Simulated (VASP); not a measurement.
# Converging a slab model of Au(110), part 2 of 2

Wanted: the error that each setting leaves in the work function or ionisation potential of Au(110).

VASP 6.6.1, plane waves and PAW; the level of theory is named at each step.

So far, highest filled level below the vacuum (eV): step 2 (the base run, PBE) 4.98; step 12 (a lower cutoff, ENCUT 280, PBE) 4.97; step 13 (another smearing width, SIGMA 0.02, PBE) 4.98; step 14 (another smearing width, SIGMA 0.4, PBE) 4.95; step 15 (another level, functional LDA, disp none) 5.39.

## (18) Another level, functional optB88-vdW, disp nonlocal

This step: optB88-vdW; plane waves and PAW (Au) (VASP 6.6.1).

The input, INCAR:

```
SYSTEM = Au
PREC = Normal
ENCUT = 350
EDIFF = 1E-06
NELM = 120
ISMEAR = 1
SIGMA = 0.1
LREAL = .FALSE.
ALGO = Normal
GGA = BO
AGGAC = 0
LUSE_VDW = .TRUE.
PARAM1 = 0.1833333333
PARAM2 = 0.22
LASPH = .TRUE.
NBANDS = 47
LORBIT = 11
LWAVE = .FALSE.
LCHARG = .FALSE.
KPAR = 4
IDIPOL = 3
LDIPOL = .TRUE.
DIPOL = 0.5 0.5 0.5
LVHAR = .TRUE.
LVACPOTAV = .TRUE.
```

The input, POSCAR:

```
Au
1.0
    4.0800000000      0.0000000000      0.0000000000
    0.0000000000      2.8849956672      0.0000000000
    0.0000000000      0.0000000000     26.6549870017
Au
7
Direct
    0.0000000000      0.0000000000      0.3376478855
    0.5000000000      0.5000000000      0.3917652570
    0.0000000000      0.0000000000      0.4458826285
    0.5000000000      0.5000000000      0.5000000000
    0.0000000000      0.0000000000      0.5541173715
    0.5000000000      0.5000000000      0.6082347430
    0.0000000000      0.0000000000      0.6623521145
```

The input, KPOINTS:

```
Automatic mesh
0
Gamma
6 9 1
0 0 0
```

Potentials, in the order of the species: Au (PBE family, release 64).

On the command line:

```sh
$ mpirun -np 4 vasp_std
```

Wall time 2.9 min (4 MPI ranks of AMD EPYC 7R43, shared host); peak memory 1.8 GiB; 11 min of CPU time.

Against the base run its depth below the vacuum changes by +0.32 eV.

## (19) Another level, functional r2SCAN, disp none

This step: r2SCAN; plane waves and PAW (Au) (VASP 6.6.1).

INCAR, as its differences from that of step 18:

```diff
@@ -9,7 +9,3 @@
 ALGO = Normal
-GGA = BO
-AGGAC = 0
-LUSE_VDW = .TRUE.
-PARAM1 = 0.1833333333
-PARAM2 = 0.22
+METAGGA = R2SCAN
 LASPH = .TRUE.
```

POSCAR is that of step 18.

KPOINTS is that of step 18.

On the command line:

```sh
$ mpirun -np 4 vasp_std
```

Elapsed: 3.2 min, on 4 MPI ranks; peak memory 0.92 GiB; 13 min of CPU time.

Against the base run its depth below the vacuum changes by +0.01 eV.

## (20) Side by side

Times are for 4 MPI ranks of AMD EPYC 7R43, shared host. Results by setting:

| no. | functional | highest filled level below the vacuum (eV) | time | memory (GiB) |
| --- | --- | --- | --- | --- |
| 1 | LDA | 5.388 | 49 s | 0.78 |
| 2 | PBEsol | 5.105 | 50 s | 0.86 |
| 3 | RPBE | 4.800 | 49 s | 0.88 |
| 4 | optB88-vdW | 5.299 | 2.9 min | 1.8 |
| 5 | r2SCAN | 4.995 | 3.2 min | 0.92 |

## (21) With spin orbit coupling

This step: PBE, spin-orbit coupling; plane waves and PAW (Au) (VASP 6.6.1).

For heavy elements spin-orbit coupling shifts the highest filled levels.

INCAR, as its differences from that of step 19:

```diff
@@ -9,5 +9,10 @@
 ALGO = Normal
-METAGGA = R2SCAN
+GGA = PE
+LNONCOLLINEAR = .TRUE.
+MAGMOM = 0 0 0 0 0 0 0 0 0 0 0 0 0 0 0 0 0 0 0 0 0
+NBANDS = 94
+GGA_COMPAT = .FALSE.
 LASPH = .TRUE.
-NBANDS = 47
+LSORBIT = .TRUE.
+LMAXMIX = 4
 LORBIT = 11
```

POSCAR is that of step 19.

KPOINTS is that of step 19.

On the command line:

```sh
$ mpirun -np 4 vasp_ncl
```

The job ended after 3.7 min (4 MPI ranks; peak memory 2.4 GiB).

LASPH is switched on together with spin-orbit coupling, so the change from the scalar run holds both.

Numbers from this step:

| Quantity | Value |
| --- | --- |
| free energy (TOTEN) | -23.08 eV |
| energy at zero smearing | -23.08 eV |
| Fermi energy | 0.4675 eV |
| vacuum levels | 5.456, 5.456 eV |
| work functions of the upper and lower face | 4.989, 4.989 eV |
| highest filled level below the vacuum | 4.989 eV |

The spin moment in the PAW sphere vanishes on all atoms.

Against the base run its depth below the vacuum changes by +0.01 eV.

## (22) The ladder

Times are for 4 MPI ranks of AMD EPYC 7R43, shared host. The runs compared:

| no. | run | electronic cycles | bands | free energy (TOTEN) (eV) | pressure (GPa) | eigenvalues first band | time | memory (GiB) |
| --- | --- | --- | --- | --- | --- | --- | --- | --- |
| 1 | base run | 20 | 47 | -21.10 | 0.9804 | 28 | 57 s | 0.92 |
| 2 | series over the cutoff | 16 | 47 | -20.94 | -4.650 | 28 | 18 s | 0.55 |
| 3 | series over the cutoff | 20 | 47 | -21.16 | 1.156 | 28 | 35 s | 0.71 |
| 4 | series over the smearing | 21 | 47 | -21.10 | 0.9492 | 28 | 51 s | 0.91 |
| 5 | series over the smearing | 20 | 47 | -21.11 | 1.053 | 28 | 49 s | 0.9 |
| 6 | with spin orbit coupling | 22 | 94 | -23.08 | 0.5399 | 67 | 3.7 min | 2.4 |

## (23) All runs together

This step: slab, study of settings, base PBE; plane waves and PAW (VASP 6.6.1).

Derived from the runs above.

Numbers from this step:

```
highest filled level below the vacuum : 4.981 eV
```

Energies of other functionals are not comparable and are left out. All runs:

| change from the base run | level below the vacuum (eV) | shift (eV) | energy change (meV/atom) | core seconds |
| --- | --- | --- | --- | --- |
| base | 4.981 | 0 | 0 | 228 |
| mesh 3 x 3 | 4.967 | -0.014 | -71.2 | 64 |
| mesh 3 x 6 | 5.07 | 0.089 | 29.1 | 92 |
| mesh 9 x 12 | 4.941 | -0.04 | 4 | 364 |
| vacuum 5 A | - | - | 9 | 84 |
| vacuum 8 A | 4.929 | -0.052 | 1.1 | 112 |
| vacuum 24 A | 4.983 | 0.002 | -0.1 | 232 |
| cutoff 210 eV | 5 | 0.019 | 22.8 | 71.2 |
| cutoff 280 eV | 4.969 | -0.012 | -8.5 | 140 |
| smearing 0.02 eV | 4.979 | -0.002 | 0.2 | 204 |
| smearing 0.4 eV | 4.948 | -0.033 | -0.8 | 196 |
| LDA | 5.388 | 0.407 | - | 196 |
| PBEsol | 5.105 | 0.124 | - | 200 |
| RPBE | 4.8 | -0.181 | - | 196 |
| optB88-vdW | 5.299 | 0.318 | - | 684 |
| r2SCAN | 4.995 | 0.014 | - | 772.4 |
| spin-orbit coupling | 4.989 | 0.007 | - | 876.4 |

## (24) Outcome

- highest filled level below the vacuum: 4.98 eV

The base run puts the highest filled level 4.98 eV below the vacuum at the upper face. Among the meshes tried the largest shift is 0.09 eV (mesh 3 x 6, at 0.40 times the cost). Among the vacuum widths the largest shift is -0.05 eV (vacuum 8 A, at 0.49 times the cost). Among the lower cutoffs the largest shift is 0.02 eV (cutoff 210 eV, at 0.31 times the cost). Among the smearing widths the largest shift is -0.03 eV (smearing 0.4 eV, at 0.86 times the cost). With vacuum 5 A no flat vacuum forms, so no level is given there, and the line on vacuum widths holds for the others alone. The densest mesh still moves the level by -0.04 eV, so the base mesh is converged no better than that. The functionals span 0.59 eV, from RPBE to LDA. Where the program printed no vacuum level, the number is read from the planar average about a third of the way across the gap. The program warns that it found no field-free region at its default tolerance, also in runs whose level could not be checked against a flat part of the potential; that adds doubt to those levels. The thickness of the slab was not varied, and the small cell can't reconstruct. The run with spin-orbit coupling also switches on LASPH, which the base run lacks. Costs come from a shared host, and the base run also writes a finer density of states, so small ratios mean little. All runs hold the atoms as cut and share one family of PAW data sets, so relaxation and each functional's own lattice are left out. LASPH is on in the runs with optB88-vdW and r2SCAN and off in those with LDA, PBE, PBEsol and RPBE, so these rows differ in more than the functional.

[Lines on the potential files, build, host, timing and source positions are cut from VASP's logs without a mark.]

[Logs are printed without paths, hosts, clocks, repeated set-up lines and the standing remarks that a program may print on its own settings, such as how far it seeks lower states.]

[Hosts, paths, dates, database ids (printed as entryN), source tags and the programs' standing remarks are cut or masked in the printed files.]

[Runs that stopped without an error message from VASP are left out.]

[In band tables of VASP the shares of atoms and orbitals are scaled to a sum of 1 inside the atoms' spheres.]
